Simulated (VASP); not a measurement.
Calculation: PBE GGA, VASP's PBE PAW potentials (set 64) (plane waves; VASP 6.6.1).

VASP input:

INCAR:
```
# general
SYSTEM   = SnSe2
PREC     = Accurate
ENCUT    = 300
LREAL    = .False.
LASPH    = .True.

# electronic loop
EDIFF    = 1E-8
NELM     = 100
ALGO     = Normal
LMAXMIX  = 4

# smearing
ISMEAR   = 0
SIGMA    = 0.272

# functional
GGA      = PE

# ions
IBRION   = 8
NSW      = 1
ISIF     = 2

# output
LWAVE    = .False.
LCHARG   = .False.

# other
LEPSILON = .True.
```

### KPOINTS
```
kpoints
0
Gamma
 8 8 8
0 0 0
```

File POSCAR:
```
SnSe2
1
    0.0000000000     3.2714330000     3.2714330000
    3.2714330000     0.0000000000     3.2714330000
    3.2714330000     3.2714330000     0.0000000000
Sn Se
1 2
Direct
  0.0000000000   0.0000000000   0.0000000000
  0.2500000000   0.2500000000   0.2500000000
  0.7500000000   0.7500000000   0.7500000000
```

POTCAR, in this order: Sn_d Se (PBE.64 set). Program: vasp_std.

The resulting files:

### OSZICAR
```
...
RMM:  15    -0.280779499210E+02   -0.14217E-06   -0.70224E-07   512   0.735E-05
RMM:  16    -0.280779495374E+02    0.38363E-06    0.32548E-06   484   0.711E-05
RMM:  17    -0.280779499078E+02   -0.37044E-06   -0.13887E-07   468   0.695E-05
RMM:  18    -0.280779495289E+02    0.37898E-06    0.23655E-06   450   0.694E-05
 Linear response to external field, progress :
  Direction:   1
       N       E                     dE             d eps       ncg     rms          rms(c)
RMM:   1    -0.302394349452E+01   -0.30239E+01    0.18645E+02  2721   0.186E+01
RMM:   2    -0.504645011051E+02   -0.47441E+02   -0.26432E+01  3726   0.282E+00    0.283E+00
RMM:   3    -0.488614801480E+02    0.16030E+01   -0.11161E+01  3353   0.294E+00    0.132E+00
RMM:   4    -0.472145627826E+02    0.16469E+01    0.65003E+00  3659   0.241E+00    0.297E-01
RMM:   5    -0.479788004916E+02   -0.76424E+00   -0.77813E-01  3789   0.756E-01    0.728E-02
RMM:   6    -0.479060632246E+02    0.72737E-01    0.33498E-02  3677   0.213E-01    0.352E-02
RMM:   7    -0.479711477340E+02   -0.65085E-01   -0.61430E-01  3619   0.813E-02    0.106E-02
RMM:   8    -0.479464198122E+02    0.24728E-01   -0.35877E-01  3809   0.353E-02    0.377E-03
RMM:   9    -0.479467141908E+02   -0.29438E-03   -0.36140E-01  3958   0.976E-03    0.166E-03
RMM:  10    -0.479466458961E+02    0.68295E-04   -0.36341E-01  3777   0.427E-03    0.382E-04
RMM:  11    -0.479464824535E+02    0.16344E-03   -0.36282E-01  4078   0.150E-03    0.128E-04
RMM:  12    -0.479470152094E+02   -0.53276E-03   -0.36842E-01  3947   0.469E-04    0.684E-05
RMM:  13    -0.479471498673E+02   -0.13466E-03   -0.36878E-01  3374   0.259E-04    0.207E-05
RMM:  14    -0.479471441595E+02    0.57078E-05   -0.36869E-01  1909   0.891E-05    0.564E-06
 Linear response to external field, progress :
  Direction:   2
       N       E                     dE             d eps       ncg     rms          rms(c)
RMM:   1    -0.301905606232E+01   -0.30191E+01    0.18650E+02  2721   0.186E+01
RMM:   2    -0.504396163289E+02   -0.47421E+02   -0.25932E+01  3725   0.283E+00    0.282E+00
RMM:   3    -0.487016573195E+02    0.17380E+01   -0.94172E+00  3357   0.294E+00    0.131E+00
RMM:   4    -0.473706321151E+02    0.13310E+01    0.50696E+00  3649   0.240E+00    0.296E-01
RMM:   5    -0.478836702526E+02   -0.51304E+00    0.30303E-01  3804   0.755E-01    0.724E-02
RMM:   6    -0.478633751671E+02    0.20295E-01    0.58768E-01  3691   0.211E-01    0.352E-02
RMM:   7    -0.479006542502E+02   -0.37279E-01    0.21638E-01  3596   0.811E-02    0.105E-02
RMM:   8    -0.479194011711E+02   -0.18747E-01    0.39604E-02  3800   0.353E-02    0.373E-03
RMM:   9    -0.479270005761E+02   -0.75994E-02   -0.37602E-02  3969   0.985E-03    0.166E-03
RMM:  10    -0.479329717919E+02   -0.59712E-02   -0.99269E-02  3796   0.428E-03    0.385E-04
RMM:  11    -0.479307272197E+02    0.22446E-02   -0.76645E-02  4094   0.154E-03    0.129E-04
RMM:  12    -0.479307093551E+02    0.17865E-04   -0.76337E-02  3970   0.502E-04    0.700E-05
RMM:  13    -0.479307289883E+02   -0.19633E-04   -0.76608E-02  3336   0.258E-04    0.186E-05
RMM:  14    -0.479308883637E+02   -0.15938E-03   -0.78203E-02  1896   0.940E-05    0.592E-06
 Linear response to external field, progress :
  Direction:   3
       N       E                     dE             d eps       ncg     rms          rms(c)
RMM:   1    -0.301905479816E+01   -0.30191E+01    0.18650E+02  2721   0.186E+01
RMM:   2    -0.504401211421E+02   -0.47421E+02   -0.25938E+01  3724   0.283E+00    0.282E+00
RMM:   3    -0.487007684143E+02    0.17394E+01   -0.94075E+00  3354   0.294E+00    0.131E+00
RMM:   4    -0.473642776489E+02    0.13365E+01    0.51339E+00  3649   0.240E+00    0.296E-01
RMM:   5    -0.478819333261E+02   -0.51766E+00    0.32142E-01  3802   0.755E-01    0.725E-02
RMM:   6    -0.478634756077E+02    0.18458E-01    0.58754E-01  3692   0.211E-01    0.352E-02
RMM:   7    -0.479005228416E+02   -0.37047E-01    0.21881E-01  3593   0.811E-02    0.105E-02
RMM:   8    -0.479189955289E+02   -0.18473E-01    0.44264E-02  3800   0.353E-02    0.373E-03
RMM:   9    -0.479265973145E+02   -0.76018E-02   -0.33445E-02  3969   0.981E-03    0.166E-03
RMM:  10    -0.479319756097E+02   -0.53783E-02   -0.88351E-02  3791   0.427E-03    0.386E-04
RMM:  11    -0.479308144174E+02    0.11612E-02   -0.76630E-02  4093   0.153E-03    0.130E-04
RMM:  12    -0.479306490631E+02    0.16535E-03   -0.74939E-02  3972   0.502E-04    0.716E-05
RMM:  13    -0.479307127175E+02   -0.63654E-04   -0.75629E-02  3344   0.262E-04    0.190E-05
RMM:  14    -0.479308134044E+02   -0.10069E-03   -0.76614E-02  1890   0.939E-05    0.606E-06
 Linear response DOF=           2
 Linear response progress:
  Degree of freedom:   1/  2
       N       E                     dE             d eps       ncg     rms          rms(c)
RMM:   1    -0.212395325601E+00   -0.21240E+00    0.63411E-01  2484   0.136E+01
RMM:   2    -0.217460220921E+00   -0.50649E-02   -0.13027E-02  3430   0.901E-01    0.646E-02
RMM:   3    -0.217222696468E+00    0.23752E-03   -0.68806E-04  3631   0.218E-01    0.339E-02
RMM:   4    -0.216871543181E+00    0.35115E-03   -0.50977E-05  3710   0.614E-02    0.104E-02
RMM:   5    -0.216787815641E+00    0.83728E-04   -0.59336E-06  3809   0.203E-02    0.413E-03
RMM:   6    -0.216791521069E+00   -0.37054E-05   -0.75825E-07  3872   0.734E-03    0.148E-03
RMM:   7    -0.216800777498E+00   -0.92564E-05   -0.28072E-07  3752   0.285E-03    0.127E-04
RMM:   8    -0.216799480150E+00    0.12973E-05    0.49728E-08  3742   0.119E-03    0.853E-05
RMM:   9    -0.216799263222E+00    0.21693E-06    0.90389E-08  3927   0.461E-04    0.396E-05
RMM:  10    -0.216799032329E+00    0.23089E-06    0.78710E-08  4094   0.175E-04    0.391E-06
RMM:  11    -0.216799011797E+00    0.20532E-07    0.49929E-08  4084   0.809E-05    0.473E-06
RMM:  12    -0.216798984767E+00    0.27030E-07    0.44917E-08  3816   0.426E-05    0.211E-06
RMM:  13    -0.216798986487E+00   -0.17196E-08    0.21506E-08  3523   0.256E-05    0.402E-07
 Linear response progress:
  Degree of freedom:   2/  2
       N       E                     dE             d eps       ncg     rms          rms(c)
RMM:   1    -0.867067566334E-01   -0.86707E-01    0.56527E-02  6911   0.156E+00
RMM:   2    -0.842437519533E-01    0.24630E-02   -0.35077E-03  5401   0.343E-01    0.642E-02
RMM:   3    -0.844947011843E-01   -0.25095E-03   -0.28595E-04  5955   0.941E-02    0.327E-02
RMM:   4    -0.847463180676E-01   -0.25162E-03   -0.34125E-05  5907   0.436E-02    0.599E-03
RMM:   5    -0.847578003307E-01   -0.11482E-04   -0.16187E-06  6259   0.138E-02    0.277E-03
RMM:   6    -0.847535511214E-01    0.42492E-05   -0.18711E-07  6261   0.357E-03    0.160E-03
RMM:   7    -0.847535571904E-01   -0.60689E-08   -0.20414E-07  6191   0.110E-03    0.628E-04
RMM:   8    -0.847543577782E-01   -0.80059E-06   -0.16552E-07  6170   0.487E-04    0.102E-04
RMM:   9    -0.847544053354E-01   -0.47557E-07    0.36234E-08  6412   0.161E-04    0.346E-05
RMM:  10    -0.847542715614E-01    0.13377E-06    0.12894E-07  6221   0.815E-05    0.104E-05
RMM:  11    -0.847543077456E-01   -0.36184E-07   -0.21710E-07  6836   0.300E-05    0.427E-06
RMM:  12    -0.847543047139E-01    0.30316E-08   -0.13557E-07  5632   0.171E-05    0.648E-07
RMM:  13    -0.847543023309E-01    0.23830E-08   -0.15483E-07  5231   0.109E-05    0.358E-07
RMM:  14    -0.847543046430E-01   -0.23120E-08   -0.15284E-07  3598   0.958E-06    0.673E-08
 Linear response finished
```

OUTCAR:
```
------------------------ aborting loop because EDIFF is reached ----------------------------------------

 HEAD OF MICROSCOPIC STATIC DIELECTRIC TENSOR (INDEPENDENT PARTICLE, excluding Hartree and local field effects)
 ------------------------------------------------------
         248.962789    -0.000000     0.000000
           0.000000   248.962789    -0.000000
           0.000000     0.000000   248.962789
 ------------------------------------------------------

 MACROSCOPIC STATIC DIELECTRIC TENSOR (including local field effects in DFT)
 ------------------------------------------------------
         247.843528    -0.000000     0.000000
          -0.000000   247.843528     0.000000
           0.000000    -0.000000   247.843528
 ------------------------------------------------------

 PIEZOELECTRIC TENSOR (including local field effects)  for field in x, y, z        (e  Angst)
          XX          YY          ZZ          XY          YZ          ZX
  --------------------------------------------------------------------------------
  x     0.00000     0.00000     0.00000     0.00000     0.00000     0.00000
  y     0.00000     0.00000     0.00000     0.00000     0.00000     0.00000
  z     0.00000     0.00000     0.00000     0.00000     0.00000     0.00000

 PIEZOELECTRIC TENSOR (including local field effects)  for field in x, y, z        (C/m^2)
          XX          YY          ZZ          XY          YZ          ZX
  --------------------------------------------------------------------------------
  x     0.00000     0.00000     0.00000     0.00000     0.00000     0.00000
  y     0.00000     0.00000     0.00000     0.00000     0.00000     0.00000
  z     0.00000     0.00000     0.00000     0.00000     0.00000     0.00000

 BORN EFFECTIVE CHARGES (including local field effects) (in |e|, cummulative output)
 ---------------------------------------------------------------------------------
 ion    1
    1     2.31360     0.00000    -0.00000
    2     0.00000     2.31360     0.00000
    3    -0.00000    -0.00000     2.31360
 ion    2
    1    -1.15680     0.00000    -0.00000
    2     0.00000    -1.15680     0.00000
    3     0.00000     0.00000    -1.15680
 ion    3
    1    -1.15680     0.00000    -0.00000
    2     0.00000    -1.15680     0.00000
    3     0.00000    -0.00000    -1.15680

   1 f  =    3.876048 THz    24.353928 2PiTHz  129.291048 cm-1    16.030040 meV
             X         Y         Z           dx          dy          dz
      0.000000  0.000000  0.000000    -0.033925   -0.043068   -0.754974
      1.635717  1.635717  1.635717     0.020708    0.026290    0.460852
      4.907150  4.907150  4.907150     0.020708    0.026290    0.460852

   2 f  =    3.876048 THz    24.353928 2PiTHz  129.291048 cm-1    16.030040 meV
             X         Y         Z           dx          dy          dz
      0.000000  0.000000  0.000000    -0.414008    0.633467   -0.017533
      1.635717  1.635717  1.635717     0.252719   -0.386682    0.010703
      4.907150  4.907150  4.907150     0.252719   -0.386682    0.010703

   3 f  =    3.876048 THz    24.353928 2PiTHz  129.291048 cm-1    16.030040 meV
             X         Y         Z           dx          dy          dz
      0.000000  0.000000  0.000000    -0.632801   -0.412135    0.051946
      1.635717  1.635717  1.635717     0.386275    0.251576   -0.031709
      4.907150  4.907150  4.907150     0.386275    0.251576   -0.031709

   4 f  =    3.870907 THz    24.321625 2PiTHz  129.119555 cm-1    16.008777 meV
             X         Y         Z           dx          dy          dz
      0.000000  0.000000  0.000000    -0.000000   -0.000000    0.000000
      1.635717  1.635717  1.635717     0.067292    0.073231   -0.700078
      4.907150  4.907150  4.907150    -0.067292   -0.073231    0.700078

   5 f  =    3.870907 THz    24.321625 2PiTHz  129.119555 cm-1    16.008777 meV
             X         Y         Z           dx          dy          dz
      0.000000  0.000000  0.000000    -0.000000    0.000000   -0.000000
      1.635717  1.635717  1.635717     0.353999    0.604341    0.097243
      4.907150  4.907150  4.907150    -0.353999   -0.604341   -0.097243

   6 f  =    3.870907 THz    24.321625 2PiTHz  129.119555 cm-1    16.008777 meV
             X         Y         Z           dx          dy          dz
      0.000000  0.000000  0.000000     0.000000    0.000000   -0.000000
      1.635717  1.635717  1.635717     0.608405   -0.359735    0.020851
      4.907150  4.907150  4.907150    -0.608405    0.359735   -0.020851

   7 f/i=    0.008306 THz     0.052187 2PiTHz    0.277051 cm-1     0.034350 meV
             X         Y         Z           dx          dy          dz
      0.000000  0.000000  0.000000    -0.002469    0.030565   -0.652739
      1.635717  1.635717  1.635717    -0.002022    0.025036   -0.534663
      4.907150  4.907150  4.907150    -0.002022    0.025036   -0.534663

   8 f/i=    0.008306 THz     0.052187 2PiTHz    0.277051 cm-1     0.034350 meV
             X         Y         Z           dx          dy          dz
      0.000000  0.000000  0.000000    -0.124714    0.640723    0.030474
      1.635717  1.635717  1.635717    -0.102154    0.524821    0.024962
      4.907150  4.907150  4.907150    -0.102154    0.524821    0.024962

   9 f/i=    0.008306 THz     0.052187 2PiTHz    0.277051 cm-1     0.034350 meV
             X         Y         Z           dx          dy          dz
      0.000000  0.000000  0.000000     0.641443    0.124691    0.003413
      1.635717  1.635717  1.635717     0.525411    0.102136    0.002796
      4.907150  4.907150  4.907150     0.525411    0.102136    0.002796

 MACROSCOPIC STATIC DIELECTRIC TENSOR IONIC CONTRIBUTION
 ------------------------------------------------------
           3.317689     0.000000    -0.000000
           0.000000     3.317689    -0.000000
          -0.000000    -0.000000     3.317689
 ------------------------------------------------------

 ELASTIC MODULI CONTR FROM IONIC RELAXATION (kBar)
 Direction    XX          YY          ZZ          XY          YZ          ZX
 --------------------------------------------------------------------------------
 XX          -0.0000     -0.0000     -0.0000      0.0000     -0.0000      0.0000
...
```
(Selected blocks of OUTCAR.)

OUTCAR:
```
 val. band max:        5.9546732475   @ k =   0.2500   0.1250   0.0000

 cond. band min:       5.9777534454   @ k =   0.5000   0.2500   0.0000


 Fermi energy:         5.9723465064

 k-point     1 :       0.0000    0.0000    0.0000
  band No.  band energies     occupation
      1     -15.5705      2.00000
      2     -15.5705      2.00000
      3     -15.5705      2.00000
      4     -15.5367      2.00000
      5     -15.5367      2.00000
      6      -9.0180      2.00000
      7      -5.4707      2.00000
      8       2.5006      2.00000
      9       2.6084      2.00000
     10       2.6084      2.00000
     11       2.6084      2.00000
     12       4.1979      2.00000
     13       4.1979      2.00000
     14       4.1979      2.00000
     15       7.7861      0.00000
     16       7.7861      0.00000
     17       7.7861      0.00000

 k-point     2 :       0.1250    0.0000    0.0000
  band No.  band energies     occupation
      1     -15.5720      2.00000
      2     -15.5692      2.00000
      3     -15.5692      2.00000
      4     -15.5364      2.00000
      5     -15.5364      2.00000
      6      -8.8979      2.00000
      7      -5.5859      2.00000
      8       1.4200      2.00000
      9       2.5192      2.00000
     10       2.5192      2.00000
     11       2.6121      2.00000
     12       4.1239      2.00000
     13       4.1239      2.00000
     14       5.4321      1.99503
     15       7.9338      0.00000
     16       7.9766      0.00000
     17       7.9766      0.00000

 k-point     3 :       0.2500    0.0000    0.0000
  band No.  band energies     occupation
      1     -15.5764      2.00000
      2     -15.5665      2.00000
      3     -15.5665      2.00000
      4     -15.5359      2.00000
      5     -15.5359      2.00000
      6      -8.5442      2.00000
      7      -5.9460      2.00000
      8       0.1624      2.00000
      9       2.3515      2.00000
     10       2.3515      2.00000
     11       2.6549      2.00000
...
```

At this cut-off the stress carries a Pulay error, which pulls relaxed volumes low. The highest valence and lowest conduction levels on this mesh lie far closer together than the smearing width of 0.272 eV, so states at the Fermi level are partly filled and the run is in effect a metal. The linear response to a static field presumes an insulator, so the dielectric tensors and Born charges printed here are not physical values. Unless said otherwise, spin-orbit coupling is left out, though it shifts the bands of the heavy elements here.

The structure was generated: SnSe2 was put into an ordered model structure, which need not be its known phase. The cell was not relaxed at this level. The run is one of a series of settings (EDIFF = 1E-8, IBRION = 8, LEPSILON = .TRUE., NSW = 1 against the base run), some of them coarse on purpose.
